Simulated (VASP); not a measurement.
Method: optB88-vdW, VASP's PBE PAW potentials (set 64) (plane waves; VASP).

VASP input:

File POSCAR:
```
Lu
1
    1.7404637737    -3.0145717702     0.0000000000
    1.7404637737     3.0145717702     0.0000000000
    0.0000000000     0.0000000000     5.4105138738
Lu
2
Direct
  0.3333330000   0.6666670000   0.2500000000
  0.6666670000   0.3333330000   0.7500000000
```

### KPOINTS
```
k-points along high-symmetry lines
10
Line-mode
Reciprocal
  0.000000   0.000000   0.000000 ! GAMMA
 -0.000000   0.500000   0.000000 ! M

 -0.000000   0.500000   0.000000 ! M
 -0.333333   0.666667   0.000000 ! K

 -0.333333   0.666667   0.000000 ! K
  0.000000   0.000000   0.000000 ! GAMMA

  0.000000   0.000000   0.000000 ! GAMMA
  0.000000   0.000000   0.500000 ! A

  0.000000   0.000000   0.500000 ! A
 -0.000000   0.500000   0.500000 ! L

 -0.000000   0.500000   0.500000 ! L
 -0.333333   0.666667   0.500000 ! H

 -0.333333   0.666667   0.500000 ! H
  0.000000   0.000000   0.500000 ! A

 -0.000000   0.500000   0.500000 ! L
 -0.000000   0.500000   0.000000 ! M

 -0.333333   0.666667   0.500000 ! H
 -0.333333   0.666667   0.000000 ! K
```

**INCAR**
```
SYSTEM = Lu
PREC = Accurate
ENCUT = 520
EDIFF = 1E-7
NELM = 100
ALGO = Normal
LREAL = .FALSE.
LASPH = .TRUE.
ISMEAR = 0
SIGMA = 0.05
GGA = BO
PARAM1 = 0.1833333333
PARAM2 = 0.22
LUSE_VDW = .TRUE.
AGGAC = 0.0
LMAXMIX = 6
LWAVE = .FALSE.
LCHARG = .FALSE.
LORBIT = 11
ICHARG = 11
```

POTCAR, in this order: Lu_3 (PBE.64 set). Program: vasp_std. Read from the step before: CHGCAR.

Output

### OSZICAR
```
       N       E                     dE             d eps       ncg     rms          rms(c)
DAV:   1     0.510854147073E+02    0.51085E+02   -0.87656E+03  4119   0.150E+03
DAV:   2    -0.129171400297E+01   -0.52377E+02   -0.50888E+02  3967   0.724E+02
DAV:   3    -0.373717283879E+01   -0.24455E+01   -0.23081E+01  4226   0.662E+01
DAV:   4    -0.384780692177E+01   -0.11063E+00   -0.10733E+00  4330   0.968E+00
DAV:   5    -0.385101647236E+01   -0.32096E-02   -0.30319E-02  4064   0.177E+00
DAV:   6    -0.385119968597E+01   -0.18321E-03   -0.18064E-03  3955   0.337E-01
DAV:   7    -0.385120997552E+01   -0.10290E-04   -0.10242E-04  3990   0.636E-02
DAV:   8    -0.385121058768E+01   -0.61216E-06   -0.61179E-06  3054   0.145E-02
DAV:   9    -0.385121063663E+01   -0.48952E-07   -0.48802E-07  2585   0.575E-03
   1 F= -.38512106E+01 E0= -.38491900E+01  d E =-.404123E-02
```

File OUTCAR:
```
 val. band max:        2.9480108633   @ k =  -0.2593   0.5185   0.5000

 cond. band min:       2.9820289546   @ k =   0.0000   0.5000   0.5000



 k-point     1 :       0.0000    0.0000    0.0000
  band No.  band energies     occupation
      1     -24.2084      2.00000
      2     -23.7408      2.00000
      3     -23.7408      2.00000
      4     -23.6460      2.00000
      5     -23.6460      2.00000
      6     -23.6031      2.00000
      7      -3.2415      2.00000
      8       0.4070      2.00000
      9       3.7617      0.00000
     10       5.0064      0.00000
     11       5.0114      0.00000
     12       5.5072      0.00000
     13       5.7908      0.00000

 k-point     2 :       0.0000    0.0556    0.0000
  band No.  band energies     occupation
      1     -24.2029      2.00000
      2     -23.7515      2.00000
      3     -23.7446      2.00000
      4     -23.6574      2.00000
      5     -23.6473      2.00000
      6     -23.6059      2.00000
      7      -3.1651      2.00000
      8       0.4840      2.00000
      9       3.6938      0.00000
     10       4.7834      0.00000
     11       5.0788      0.00000
     12       5.6541      0.00000
     13       5.7347      0.00000

 k-point     3 :       0.0000    0.1111    0.0000
  band No.  band energies     occupation
      1     -24.1868      2.00000
      2     -23.7823      2.00000
      3     -23.7553      2.00000
      4     -23.6900      2.00000
      5     -23.6513      2.00000
      6     -23.6141      2.00000
      7      -2.9400      2.00000
      8       0.7071      2.00000
      9       3.5053      0.00000
     10       4.3684      0.00000
     11       5.2919      0.00000
     12       5.3957      0.00000
     13       5.9249      0.00000

 k-point     4 :       0.0000    0.1667    0.0000
  band No.  band energies     occupation
      1     -24.1611      2.00000
      2     -23.8296      2.00000
      3     -23.7712      2.00000
      4     -23.7389      2.00000
...
```

The density is held fixed in this step, so its total energy and stress have no physical meaning.

The crystal is Lu in the hcp structure, a metal. The "val. band max" and "cond. band min" lines give only the sampled levels next to the Fermi level, not the edges of a gap. The Lu_3 potential keeps the 4f shell in the core, so no 4f bands appear, and spin–orbit coupling is left out. It was relaxed first.
